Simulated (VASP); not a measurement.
# TiSb (F-43m) in VASP: a series of runs, part 3 of 3

VASP 6.6.1. Earlier steps stand in the parts before.

## (5) Single point, PBE (volume scaled by 0.945)

Contents of INCAR:

```
SYSTEM = TiSb
  PREC = Accurate
  ENCUT = 500
  EDIFF = 1E-6
  ISMEAR = 0
  SIGMA = 0.05
  LREAL = .FALSE.
  LASPH = .TRUE.
  NELM = 120
  ALGO = Normal
  ISIF = 2
  LWAVE = .FALSE.
  LCHARG = .FALSE.
  GGA = PE
  NBANDS = 16
  GGA_COMPAT = .FALSE.
```

Contents of KPOINTS:

```
regular mesh
0
G
  10 10 10
  0 0 0
```

Contents of POSCAR:

```
TiSb
1.0
    0.0000000000      3.0715774455      3.0715774455
    3.0715774455      0.0000000000      3.0715774455
    3.0715774455      3.0715774455      0.0000000000
Ti Sb
1 1
Direct
    0.0000000000      0.0000000000      0.0000000000
    0.2500000000      0.2500000000      0.2500000000
```

Potentials or basis: VASP PAW PBE potentials, release 64 (Ti_sv, Sb).

Command:

```sh
$ cat potpaw_PBE.64/Ti_sv/POTCAR potpaw_PBE.64/Sb/POTCAR > POTCAR
$ mpirun -np 1 vasp_std > vasp.out
```

OUTCAR:

```text
SYSTEM = TiSb
   PREC = Accurate
   ENCUT = 500
   EDIFF = 1E-6
   ISMEAR = 0
   LREAL = .FALSE.
   LASPH = .TRUE.
   NELM = 120
   ISIF = 2
   GGA = PE

 ion  position               nearest neighbor table
   1  0.000  0.000  0.000-   2 2.66   2 2.66   2 2.66   2 2.66
   2  0.250  0.250  0.250-   1 2.66   1 2.66   1 2.66   1 2.66

  LATTYP: Found a face centered cubic cell.
 ALAT       =     6.1431548910

  Lattice vectors:

 A1 = (   0.0000000000,   3.0715774455,   3.0715774455)
 A2 = (   3.0715774455,   0.0000000000,   3.0715774455)
 A3 = (   3.0715774455,   3.0715774455,   0.0000000000)

Analysis of symmetry for initial positions (statically):
=====================================================================
 Subroutine PRICEL returns:
 Original cell was already a primitive cell.

 Routine SETGRP: Setting up the symmetry group for a
 face centered cubic supercell.

 Subroutine GETGRP returns: Found 24 space group operations
 (whereof 24 operations were pure point group operations)
 out of a pool of 48 trial point group operations.

The static configuration has the point symmetry T_d .

Analysis of symmetry for dynamics (positions and initial velocities):
=====================================================================
 Subroutine PRICEL returns:
 Original cell was already a primitive cell.

 Routine SETGRP: Setting up the symmetry group for a
 face centered cubic supercell.

 Subroutine GETGRP returns: Found 24 space group operations
 (whereof 24 operations were pure point group operations)
 out of a pool of 48 trial point group operations.

The dynamic configuration has the point symmetry T_d .

 Subroutine INISYM returns: Found 24 space group operations
 (whereof 24 operations are pure point group operations),
 and found     1 'primitive' translations

----------------------------------------------------------------------------------------

                                     Primitive cell

  volume of cell :      57.9581

  direct lattice vectors                    reciprocal lattice vectors
     0.000000000  3.071577446  3.071577446    -0.162782807  0.162782807  0.162782807
     3.071577446  0.000000000  3.071577446     0.162782807 -0.162782807  0.162782807
     3.071577446  3.071577446  0.000000000     0.162782807  0.162782807 -0.162782807

  length of vectors
     4.343866481  4.343866481  4.343866481     0.281948093  0.281948093  0.281948093

  position of ions in fractional coordinates (direct lattice)
     0.000000000  0.000000000  0.000000000
     0.250000000  0.250000000  0.250000000

  ion indices of the primitive-cell ions
   primitive index   ion index
                 1           1
                 2           2

----------------------------------------------------------------------------------------

 KPOINTS: regular mesh

Automatic generation of k-mesh.
 Grid dimensions read from file:
 generate k-points for:   10   10   10

 Generating k-lattice:

  Cartesian coordinates                     Fractional coordinates (reciprocal lattice)
    -0.016278281  0.016278281  0.016278281     0.100000000  0.000000000  0.000000000
     0.016278281 -0.016278281  0.016278281     0.000000000  0.100000000  0.000000000
     0.016278281  0.016278281 -0.016278281     0.000000000  0.000000000  0.100000000

  Length of vectors
     0.028194809  0.028194809  0.028194809

  Shift w.r.t. Gamma in fractional coordinates (k-lattice)
     0.000000000  0.000000000  0.000000000

 Subroutine IBZKPT returns following result:
 ===========================================

 Found     47 irreducible k-points:

 Following reciprocal coordinates:
            Coordinates               Weight
  0.000000  0.000000  0.000000      1.000000
  0.100000  0.000000  0.000000      8.000000
  0.200000  0.000000  0.000000      8.000000
  0.300000  0.000000  0.000000      8.000000
  0.400000  0.000000  0.000000      8.000000
  0.500000  0.000000  0.000000      4.000000
[... 16 lines left out ...]
  0.300000  0.300000  0.000000      6.000000
  0.400000  0.300000  0.000000     24.000000
 [... further k-points ...]
   k-points           NKPTS =     47   k-points in BZ     NKDIM =     47   number of bands    NBANDS=     16
   number of dos      NEDOS =    301   number of ions     NIONS =      2
   total plane-waves  NPLWV =  32768
   dimension x,y,z NGX =    32 NGY =   32 NGZ =   32
   dimension x,y,z NGXF=    64 NGYF=   64 NGZF=   64
   ions per type =               1   1
   NGX,Y,Z   is equivalent  to a cutoff of  12.25, 12.25, 12.25 a.u.
   NGXF,Y,Z  is equivalent  to a cutoff of  24.49, 24.49, 24.49 a.u.
 SYSTEM =  TiSb
   PREC   = accura    normal or accurate (medium, high low for compatibility)
   ISTART =      0    job   : 0-new  1-cont  2-samecut
   ICHARG =      2    charge: 1-file 2-atom 10-const
   ISPIN  =      1    spin polarized calculation?
   LNONCOLLINEAR =      F non collinear calculations
   LSORBIT =      F    spin-orbit coupling
   LASPH  =      T    aspherical Exc in radial PAW
   ENCUT  =  500.0 eV  36.75 Ry    6.06 a.u.   7.92  7.92  7.92*2*pi/ulx,y,z
   NELM   =    120;   NELMIN=  2; NELMDL= -5     # of ELM steps
   EDIFF  = 0.1E-05   stopping-criterion for ELM
   LREAL  =      F    real-space projection
   EDIFFG = 0.1E-04   stopping-criterion for IOM
   NSW    =      0    number of steps for IOM
   IBRION =     -1    ionic relax: 0-MD 1-quasi-New 2-CG
   NFREE  =      0    steps in history (QN), initial steepest desc. (CG)
   ISIF   =      2    stress and relaxation
   ISYM   =      2    0-nonsym 1-usesym 2-fastsym
   POTIM  = 0.5000    time-step for ionic-motion
   TEBEG  =    0.0;   TEEND  =   0.0 temperature during run
   PSTRESS=    0.0 pullay stress
   NELECT =      17.0000    total number of electrons
   NUPDOWN=      -1.0000    fix difference up-down
   EMIN   =  10.00;   EMAX   =-10.00  energy-range for DOS
   EFERMI =   0.00;   METHOD = LEGACY
   ISMEAR =     0;   SIGMA  =   0.05  broadening in eV -4-tet -1-fermi 0-gaus
   EFERMI_NEDOS =   21; number of points for ismear=-14 and -15
   IALGO  =     38    algorithm
   IMIX   =      4    mixing-type and parameters
     AMIX     =   0.40;   BMIX     =  1.00
     AMIX_MAG =   1.60;   BMIX_MAG =  1.00
  volume/ion in A,a.u.               =      28.98       195.56
  Fermi-wavevector in a.u.,A,eV,Ry     =   1.087726  2.055505 16.097716  1.183149
  Thomas-Fermi vector in A             =   2.223892
   LORBIT       =      0    0 simple, 1 ext, 2 COOP (PROOUT), +10 PAW based schemes
   GGA     = PE    functional components
   LHFCALC =     F    Hartree Fock is set to
   AEXX    =    0.0000 exact exchange contribution
   IVDW    =     0    specifies the selected vdW correction
   LEPSILON=     F    determine dielectric tensor
   LRPA    =     F    only Hartree local field effects (RPA)
 non-spin polarized calculation
 Gauss-broadening in eV      SIGMA  =   0.05
  energy-cutoff  :      500.00
  volume of cell :       57.96
 maximum number of plane-waves:      1488
   NGX = 15   NGY = 15   NGZ = 15

 number of electron      16.9999992 magnetization

 Free energy of the ion-electron system (eV)
  ---------------------------------------------------
  ext. energy  EPLUGINS =         0.00000000
  ---------------------------------------------------
  free energy    TOTEN  =       -11.42936447 eV

  energy without entropy =      -11.42694688  energy(sigma->0) =      -11.42815567

 E-fermi :   5.4358     XC(G=0):  -9.2106

 val. band max:        5.4255511202   @ k =   0.4000   0.2000   0.0000
 cond. band min:       5.4413093786   @ k =   0.2000   0.2000   0.0000
 fundamental gap:      0.0157582583
 Fermi energy:         5.4358491717

 k-point     1 :       0.0000    0.0000    0.0000
  band No.  band energies     occupation
      1     -52.1588      2.00000
      2     -28.4264      2.00000
      3     -28.4264      2.00000
      4     -28.4264      2.00000
      5      -4.6717      2.00000
      6       3.4138      2.00000
[... 8 lines left out ...]
     15      11.6211      0.00000
     16      11.6211      0.00000

 k-point     2 :       0.1000    0.0000    0.0000
  band No.  band energies     occupation
      1     -52.1587      2.00000
      2     -28.4279      2.00000
      3     -28.4266      2.00000
      4     -28.4266      2.00000
      5      -4.5918      2.00000
      6       3.2270      2.00000
[... 8 lines left out ...]
     15      11.8612      0.00000
     16      11.8662      0.00000
[... 387 lines left out ...]
      5      -3.8498      2.00000
      6       2.1536      2.00000
[... 8 lines left out ...]
     15      11.1402      0.00000
     16      14.7206      0.00000

 k-point    24 :       0.4000    0.3000    0.0000
  band No.  band energies     occupation
      1     -52.1577      2.00000
      2     -28.4392      2.00000
      3     -28.4312      2.00000
      4     -28.4309      2.00000
      5      -3.6201      2.00000
      6       1.9467      2.00000
[... 8 lines left out ...]
     15      11.2093      0.00000
     16      14.5288      0.00000

 [... further k-points ...]
[... 5 lines left out ...]
  --------------------------------------------------------------------------------------
  -------------------------------------------------------------------------------------
  Total        1.2443850      1.2443850      1.2443850      0.0000000      0.0000000      0.0000000
  in kB       34.3994064     34.3994064     34.3994064      0.0000000      0.0000000      0.0000000
  external PRESSURE =      34.3994064 kB  Pullay stress =       0.0000000 kB

 VOLUME and BASIS-vectors are now :
 -----------------------------------------------------------------------------
  energy-cutoff  :      500.00
  volume of cell :       57.96
      direct lattice vectors                 reciprocal lattice vectors
     0.000000000  3.071577446  3.071577446    -0.162782807  0.162782807  0.162782807
     3.071577446  0.000000000  3.071577446     0.162782807 -0.162782807  0.162782807
     3.071577446  3.071577446  0.000000000     0.162782807  0.162782807 -0.162782807

 POSITION                                       TOTAL-FORCE (eV/Angst)
 -----------------------------------------------------------------------------------
      0.00000      0.00000      0.00000         0.000000     -0.000000      0.000000
      1.53579      1.53579      1.53579         0.000000      0.000000     -0.000000
 -----------------------------------------------------------------------------------
    total drift:                                0.000000      0.000000      0.000000

  FREE ENERGIE OF THE ION-ELECTRON SYSTEM (eV)
  ---------------------------------------------------
  free  energy   TOTEN  =       -11.4293644705 eV

  energy  without entropy=      -11.4269468764  energy(sigma->0) =      -11.42815567
```

It took 62 s on 1 thread of AMD EPYC 7R13, shared host; peak memory 0.17 GiB.

Results:

* Free energy: -11.4294 eV
* Pressure: 3.4 GPa

Levels at points of the mesh, in eV from the Fermi level:
```csv
k point,band 4,band 5,band 6,band 7,band 8,band 9,band 10,band 11,band 12,band 13
"(0.00, 0.00, 0.00)",-33.86,-10.11,-2.02,-2.02,-2.02,0.33,0.33,3.48,4.36,4.36
"(0.50, 0.00, 0.00)",-33.86,-9.08,-3.86,-1.81,-1.81,0.45,0.45,0.50,2.56,2.56
"(0.50, 0.50, 0.00)",-33.87,-8.72,-3.85,-1.53,-1.53,-0.49,0.60,0.61,0.95,0.95
```

Caveat: spin-orbit coupling is left out, which moves the levels of the heavy elements.

## (6) Overview

```tsv
cell	gap on the mesh (eV)	pressure (GPa)
a = 3.906 Å, angles 60.0°, 2 atoms	none	42.2
a = 4.056 Å, angles 60.0°, 2 atoms	none	23.7
a = 4.213 Å, angles 60.0°, 2 atoms	none	10.8
a = 4.344 Å, angles 60.0°, 2 atoms	none	3.4
```

Alike in all rows: task single point; level PBE; potentials or basis VASP PAW PBE potentials, release 64 (Ti_sv, Sb); no spin polarisation; k mesh 10 × 10 × 10; cutoff (eV) 500; smearing gaussian 0.05 eV.

Caveats: spin-orbit coupling is left out, which moves the levels of the heavy elements.

Total energies depend on the potentials used, so only differences within one code and one set of settings carry meaning.
